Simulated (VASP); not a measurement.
# NaSr (Pm-3m) in VASP: further runs

NaSr is run at these levels: PBEsol; tasks: single point, relaxation of cell and atoms.

Everything below comes from runs of VASP 6.6.1. Logs are shortened: lines on timing, memory, paths and dates and some standing lists are left out, and cuts for length are marked.

## 1. The cell of the first run

It takes space group Pm-3m (No. 221, cubic). The conventional cell has a = 4.456 Å, b = 4.456 Å, c = 4.456 Å, α = 90.00°, β = 90.00°, γ = 90.00°. Within 5.1 Å of Sr (site symmetry m-3m) lie 8 Na at 3.86 Å and 6 Sr at 4.46 Å. Na (site symmetry m-3m) has 8 Sr at 3.86 Å and 6 Na at 4.46 Å within 5.1 Å.

## 2. Single point, PBEsol

Input file INCAR:

```
PREC = Accurate
ENCUT = 520
EDIFF = 1E-6
ISMEAR = 0
SIGMA = 0.05
LREAL = F
LASPH = T
NELM = 60
ALGO = Normal
ISIF = 2
LWAVE = F
LCHARG = F
GGA = PS
NBANDS = 16
```

Input file KPOINTS:

```
regular mesh
0
Gamma
  5 5 5
```

Input file POSCAR:

```
NaSr
1.0
    4.4560775354      0.0000000000      0.0000000000
    0.0000000000      4.4560775354      0.0000000000
    0.0000000000      0.0000000000      4.4560775354
Sr Na
1 1
Direct
    0.0000000000      0.0000000000      0.0000000000
    0.5000000000      0.5000000000      0.5000000000
```

Potentials or basis: VASP PAW PBE potentials, release 64 (Sr_sv, Na_pv).

Run with:

```bash
cat potpaw_PBE.64/Sr_sv/POTCAR potpaw_PBE.64/Na_pv/POTCAR > POTCAR
mpirun -np 1 vasp_std > vasp.out
```

OUTCAR:

```text
PREC = Accurate
   ENCUT = 520
   EDIFF = 1E-6
   ISMEAR = 0
   LREAL = F
   LASPH = T
   NELM = 60
   ISIF = 2
   GGA = PS

 ion  position               nearest neighbor table
   1  0.000  0.000  0.000-   2 3.86   2 3.86   2 3.86   2 3.86   2 3.86   2 3.86   2 3.86   2 3.86

   2  0.500  0.500  0.500-   1 3.86   1 3.86   1 3.86   1 3.86   1 3.86   1 3.86   1 3.86   1 3.86

  LATTYP: Found a simple cubic cell.
 ALAT       =     4.4560775354

  Lattice vectors:

 A1 = (   4.4560775354,   0.0000000000,   0.0000000000)
 A2 = (   0.0000000000,   4.4560775354,   0.0000000000)
 A3 = (   0.0000000000,   0.0000000000,   4.4560775354)

Analysis of symmetry for initial positions (statically):
=====================================================================
 Subroutine PRICEL returns:
 Original cell was already a primitive cell.

 Routine SETGRP: Setting up the symmetry group for a
 simple cubic supercell.

 Subroutine GETGRP returns: Found 48 space group operations
 (whereof 48 operations were pure point group operations)
 out of a pool of 48 trial point group operations.

The static configuration has the point symmetry O_h .

Analysis of symmetry for dynamics (positions and initial velocities):
=====================================================================
 Subroutine PRICEL returns:
 Original cell was already a primitive cell.

 Routine SETGRP: Setting up the symmetry group for a
 simple cubic supercell.

 Subroutine GETGRP returns: Found 48 space group operations
 (whereof 48 operations were pure point group operations)
 out of a pool of 48 trial point group operations.

The dynamic configuration has the point symmetry O_h .

 Subroutine INISYM returns: Found 48 space group operations
 (whereof 48 operations are pure point group operations),
 and found     1 'primitive' translations

----------------------------------------------------------------------------------------

                                     Primitive cell

  volume of cell :      88.4827

  direct lattice vectors                    reciprocal lattice vectors
     4.456077535  0.000000000  0.000000000     0.224412612  0.000000000  0.000000000
     0.000000000  4.456077535  0.000000000     0.000000000  0.224412612  0.000000000
     0.000000000  0.000000000  4.456077535     0.000000000  0.000000000  0.224412612

  length of vectors
     4.456077535  4.456077535  4.456077535     0.224412612  0.224412612  0.224412612

  position of ions in fractional coordinates (direct lattice)
     0.000000000  0.000000000  0.000000000
     0.500000000  0.500000000  0.500000000

  ion indices of the primitive-cell ions
   primitive index   ion index
                 1           1
                 2           2

----------------------------------------------------------------------------------------

 KPOINTS: regular mesh

Automatic generation of k-mesh.
 Grid dimensions read from file:
 generate k-points for:    5    5    5

 Generating k-lattice:

  Cartesian coordinates                     Fractional coordinates (reciprocal lattice)
     0.044882522  0.000000000  0.000000000     0.200000000  0.000000000  0.000000000
     0.000000000  0.044882522  0.000000000     0.000000000  0.200000000  0.000000000
     0.000000000  0.000000000  0.044882522     0.000000000  0.000000000  0.200000000

  Length of vectors
     0.044882522  0.044882522  0.044882522

  Shift w.r.t. Gamma in fractional coordinates (k-lattice)
     0.000000000  0.000000000  0.000000000

 Subroutine IBZKPT returns following result:
 ===========================================

 Found     10 irreducible k-points:

 Following reciprocal coordinates:
            Coordinates               Weight
  0.000000  0.000000  0.000000      1.000000
  0.200000  0.000000  0.000000      6.000000
  0.400000  0.000000  0.000000      6.000000
  0.200000  0.200000  0.000000     12.000000
  0.400000  0.200000  0.000000     24.000000
  0.400000  0.400000  0.000000     12.000000
  0.200000  0.200000  0.200000      8.000000
  0.400000  0.200000  0.200000     24.000000
  0.400000  0.400000  0.200000     24.000000
  0.400000  0.400000  0.400000      8.000000
   k-points           NKPTS =     10   k-points in BZ     NKDIM =     10   number of bands    NBANDS=     16
   number of dos      NEDOS =    301   number of ions     NIONS =      2
   total plane-waves  NPLWV =  46656
   dimension x,y,z NGX =    36 NGY =   36 NGZ =   36
   dimension x,y,z NGXF=    72 NGYF=   72 NGZF=   72
   ions per type =               1   1
   NGX,Y,Z   is equivalent  to a cutoff of  13.43, 13.43, 13.43 a.u.
   NGXF,Y,Z  is equivalent  to a cutoff of  26.86, 26.86, 26.86 a.u.
 SYSTEM =  unknown system
   PREC   = accura    normal or accurate (medium, high low for compatibility)
   ISTART =      0    job   : 0-new  1-cont  2-samecut
   ICHARG =      2    charge: 1-file 2-atom 10-const
   ISPIN  =      1    spin polarized calculation?
   LNONCOLLINEAR =      F non collinear calculations
   LSORBIT =      F    spin-orbit coupling
   LASPH  =      T    aspherical Exc in radial PAW
   ENCUT  =  520.0 eV  38.22 Ry    6.18 a.u.   8.29  8.29  8.29*2*pi/ulx,y,z
   NELM   =     60;   NELMIN=  2; NELMDL= -5     # of ELM steps
   EDIFF  = 0.1E-05   stopping-criterion for ELM
   LREAL  =      F    real-space projection
   EDIFFG = 0.1E-04   stopping-criterion for IOM
   NSW    =      0    number of steps for IOM
   IBRION =     -1    ionic relax: 0-MD 1-quasi-New 2-CG
   NFREE  =      0    steps in history (QN), initial steepest desc. (CG)
   ISIF   =      2    stress and relaxation
   ISYM   =      2    0-nonsym 1-usesym 2-fastsym
   POTIM  = 0.5000    time-step for ionic-motion
   TEBEG  =    0.0;   TEEND  =   0.0 temperature during run
   PSTRESS=    0.0 pullay stress
   NELECT =      17.0000    total number of electrons
   NUPDOWN=      -1.0000    fix difference up-down
   EMIN   =  10.00;   EMAX   =-10.00  energy-range for DOS
   EFERMI =   0.00;   METHOD = LEGACY
   ISMEAR =     0;   SIGMA  =   0.05  broadening in eV -4-tet -1-fermi 0-gaus
   EFERMI_NEDOS =   21; number of points for ismear=-14 and -15
   IALGO  =     38    algorithm
   IMIX   =      4    mixing-type and parameters
     AMIX     =   0.40;   BMIX     =  1.00
     AMIX_MAG =   1.60;   BMIX_MAG =  1.00
  volume/ion in A,a.u.               =      44.24       298.56
  Fermi-wavevector in a.u.,A,eV,Ry     =   0.944652  1.785133 12.141389  0.892367
  Thomas-Fermi vector in A             =   2.072477
   LORBIT       =      0    0 simple, 1 ext, 2 COOP (PROOUT), +10 PAW based schemes
   GGA     = PS    functional components
   LHFCALC =     F    Hartree Fock is set to
   AEXX    =    0.0000 exact exchange contribution
   IVDW    =     0    specifies the selected vdW correction
   LEPSILON=     F    determine dielectric tensor
   LRPA    =     F    only Hartree local field effects (RPA)
 non-spin polarized calculation
 Gauss-broadening in eV      SIGMA  =   0.05
  energy-cutoff  :      520.00
  volume of cell :       88.48
 maximum number of plane-waves:      2401
 NGX is ok and might be reduce to    36
   NGX = 17   NGY = 17   NGZ = 17

 number of electron      16.9999999 magnetization

 Free energy of the ion-electron system (eV)
  ---------------------------------------------------
  ext. energy  EPLUGINS =         0.00000000
  ---------------------------------------------------
  free energy    TOTEN  =        -3.18897597 eV

  energy without entropy =       -3.18660616  energy(sigma->0) =       -3.18779106

 E-fermi :   0.9696     XC(G=0):  -7.1911

 val. band max:        0.9499410939   @ k =   0.4000   0.4000   0.0000
 cond. band min:       1.2805438301   @ k =   0.4000   0.4000   0.2000
 fundamental gap:      0.3306027362
 Fermi energy:         0.9695689170

 k-point     1 :       0.0000    0.0000    0.0000
  band No.  band energies     occupation
      1     -35.6255      2.00000
      2     -23.1666      2.00000
      3     -23.1666      2.00000
      4     -23.1666      2.00000
      5     -17.5827      2.00000
      6     -17.5827      2.00000
[... 8 lines left out ...]
     15       5.3823      0.00000
     16       5.3823      0.00000

 k-point     2 :       0.2000    0.0000    0.0000
  band No.  band energies     occupation
      1     -35.6246      2.00000
      2     -23.1676      2.00000
      3     -23.1665      2.00000
      4     -23.1665      2.00000
      5     -17.6065      2.00000
      6     -17.5808      2.00000
[... 8 lines left out ...]
     15       6.2993      0.00000
     16       6.2993      0.00000

 k-point     3 :       0.4000    0.0000    0.0000
  band No.  band energies     occupation
      1     -35.6232      2.00000
      2     -23.1692      2.00000
      3     -23.1663      2.00000
      4     -23.1663      2.00000
      5     -17.6447      2.00000
      6     -17.5778      2.00000
[... 8 lines left out ...]
     15       6.4609      0.00000
     16       7.2333      0.00000

 k-point     4 :       0.2000    0.2000    0.0000
  band No.  band energies     occupation
      1     -35.6237      2.00000
      2     -23.1676      2.00000
      3     -23.1675      2.00000
      4     -23.1664      2.00000
      5     -17.6050      2.00000
      6     -17.6035      2.00000
[... 8 lines left out ...]
     15       5.5343      0.00000
     16       7.1389      0.00000

 k-point     5 :       0.4000    0.2000    0.0000
  band No.  band energies     occupation
      1     -35.6223      2.00000
      2     -23.1692      2.00000
      3     -23.1674      2.00000
      4     -23.1662      2.00000
      5     -17.6419      2.00000
      6     -17.6006      2.00000
[... 8 lines left out ...]
     15       6.0506      0.00000
     16       7.2353      0.00000

 k-point     6 :       0.4000    0.4000    0.0000
  band No.  band energies     occupation
      1     -35.6209      2.00000
      2     -23.1692      2.00000
      3     -23.1691      2.00000
      4     -23.1660      2.00000
      5     -17.6376      2.00000
      6     -17.6370      2.00000
[... 8 lines left out ...]
     15       5.6327      0.00000
     16       7.6003      0.00000

 k-point     7 :       0.2000    0.2000    0.2000
  band No.  band energies     occupation
      1     -35.6229      2.00000
      2     -23.1675      2.00000
      3     -23.1675      2.00000
      4     -23.1674      2.00000
      5     -17.6033      2.00000
      6     -17.6015      2.00000
[... 8 lines left out ...]
     15       6.2445      0.00000
     16       6.2559      0.00000

 k-point     8 :       0.4000    0.2000    0.2000
  band No.  band energies     occupation
      1     -35.6214      2.00000
      2     -23.1691      2.00000
      3     -23.1673      2.00000
      4     -23.1672      2.00000
      5     -17.6392      2.00000
      6     -17.5989      2.00000
[... 8 lines left out ...]
     15       6.8232      0.00000
     16       7.1025      0.00000

 k-point     9 :       0.4000    0.4000    0.2000
  band No.  band energies     occupation
      1     -35.6200      2.00000
      2     -23.1690      2.00000
      3     -23.1690      2.00000
      4     -23.1671      2.00000
      5     -17.6352      2.00000
      6     -17.6347      2.00000
[... 8 lines left out ...]
     15       5.8795      0.00000
     16       6.3331      0.00000

 k-point    10 :       0.4000    0.4000    0.4000
  band No.  band energies     occupation
      1     -35.6186      2.00000
      2     -23.1688      2.00000
      3     -23.1688      2.00000
      4     -23.1688      2.00000
      5     -17.6315      2.00000
      6     -17.6311      2.00000
[... 8 lines left out ...]
     15       6.0988      0.00000
     16       6.0988      0.00000

------------------------ aborting loop because EDIFF is reached ----------------------------------------

  FORCE on cell =-STRESS in cart. coord.  units (eV):
  Direction    XX          YY          ZZ          XY          YZ          ZX
  --------------------------------------------------------------------------------------
  -------------------------------------------------------------------------------------
  Total        0.0010089      0.0010089      0.0010089      0.0000000      0.0000000     -0.0000000
  in kB        0.0182682      0.0182682      0.0182682      0.0000000      0.0000000     -0.0000000
  external PRESSURE =       0.0182682 kB  Pullay stress =       0.0000000 kB

 VOLUME and BASIS-vectors are now :
 -----------------------------------------------------------------------------
  energy-cutoff  :      520.00
  volume of cell :       88.48
      direct lattice vectors                 reciprocal lattice vectors
     4.456077535  0.000000000  0.000000000     0.224412612  0.000000000  0.000000000
     0.000000000  4.456077535  0.000000000     0.000000000  0.224412612  0.000000000
     0.000000000  0.000000000  4.456077535     0.000000000  0.000000000  0.224412612

 POSITION                                       TOTAL-FORCE (eV/Angst)
 -----------------------------------------------------------------------------------
      0.00000      0.00000      0.00000         0.000000      0.000000      0.000000
      2.22804      2.22804      2.22804         0.000000      0.000000      0.000000
 -----------------------------------------------------------------------------------
    total drift:                                0.000000      0.000000      0.000000

  FREE ENERGIE OF THE ION-ELECTRON SYSTEM (eV)
  ---------------------------------------------------
  free  energy   TOTEN  =        -3.1889759732 eV

  energy  without entropy=       -3.1866061558  energy(sigma->0) =       -3.18779106
```

It took 23 s on 1 thread of AMD EPYC 7R13, shared host; peak memory 0.17 GiB.

What came out:

```
Free energy            : -3.1890 eV
Pressure               : 0.0 GPa
Band gap on the k mesh : zero (an odd number of electrons rules out a gap without spin polarisation)
```

Levels at points of the mesh, in eV from the Fermi level:
```
           k point  band 4  band 5  band 6  band 7  band 8  band 9  band 10  band 11  band 12  band 13
(0.00, 0.00, 0.00)  -24.14  -18.55  -18.55  -18.55   -3.41    0.91     0.91     3.86     3.86     3.86
```

Caveat: the PAW data sets were made with another functional, which shifts forces and pressure a little.

## 3. Relaxation of cell and atoms, PBEsol

This run uses another cell than the first one, of 47.25 Å³/atom.

Input file INCAR:

```
ALGO     = Normal         # electronic algorithm
EDIFF    = 1E-6           # SCF threshold, eV
EDIFFG   = -0.02          # ionic threshold
ENCUT    = 600            # plane-wave cutoff, eV
GGA      = PS             # functional
IBRION   = 2              # ionic algorithm
ISIF     = 3              # what is computed and relaxed
ISMEAR   = 0              # smearing method
LASPH    = True           # aspherical terms in the spheres
LCHARG   = False          # write CHGCAR
LREAL    = False          # projectors in reciprocal space
LWAVE    = False          # write WAVECAR
NELM     = 100            # most SCF steps
NSW      = 80             # ionic steps
PREC     = Accurate       # precision mode
SIGMA    = 0.05           # smearing width, eV
```

Input file KPOINTS:

```
k-points
0
Gamma
  5 5 5
```

Input file POSCAR:

```
NaSr
1.0
    4.5550000000      0.0000000000      0.0000000000
    0.0000000000      4.5550000000      0.0000000000
    0.0000000000      0.0000000000      4.5550000000
Sr Na
1 1
Direct
    0.0000000000      0.0000000000      0.0000000000
    0.5000000000      0.5000000000      0.5000000000
```

Potentials or basis: VASP PAW PBE potentials, release 64 (Sr_sv, Na_pv).

Run with:

```bash
cat potpaw_PBE.64/Sr_sv/POTCAR potpaw_PBE.64/Na_pv/POTCAR > POTCAR
mpirun -np 1 vasp_std > vasp.out
```

Run time: 45 s. Hardware: 1 thread of AMD EPYC 7R13, shared host; peak memory 0.19 GiB.

It converged, with:

```
Free energy                           : -3.1892 eV
Relaxed volume                        : 44.05 Å³/atom
Relaxed cell                          : a = 4.450 Å, b = 4.450 Å, c = 4.450 Å, α = 90.00°, β = 90.00°, γ = 90.00°
Space group after relaxing (to 0.1 Å) : Pm-3m (No. 221)
Energy gained by relaxing             : 6.5 meV/atom
Ionic steps                           : 3
Pressure after relaxing               : 0.1 GPa
Band gap on the k mesh                : zero (an odd number of electrons rules out a gap without spin polarisation)
```

Step by step:
```tsv
step	energy change (eV)	largest force (eV/Å)	pressure (GPa)	volume (Å³)
1	0.0000	0.0000	-0.66	94.51
2	-0.0087	0.0000	-0.40	91.87
3	-0.0130	0.0000	0.05	88.11
```

Final structure:
```cif
data_structure
_symmetry_space_group_name_H-M 'P 1'
_symmetry_Int_Tables_number 1
_cell_length_a 4.4498
_cell_length_b 4.4498
_cell_length_c 4.4498
_cell_angle_alpha 90.000
_cell_angle_beta 90.000
_cell_angle_gamma 90.000
_cell_volume 88.11
loop_
_atom_site_label
_atom_site_type_symbol
_atom_site_fract_x
_atom_site_fract_y
_atom_site_fract_z
_atom_site_occupancy
Sr1 Sr 0.00000 0.00000 0.00000 1
Na1 Na 0.50000 0.50000 0.50000 1
```

Levels at points of the mesh, in eV from the Fermi level:
```tsv
k point	band 4	band 5	band 6	band 7	band 8	band 9	band 10	band 11	band 12
(0.00, 0.00, 0.00)	-24.13	-18.54	-18.54	-18.54	-3.41	0.91	0.91	3.87	3.87
```

Caveat: the PAW data sets were made with another functional, which shifts forces and pressure a little.
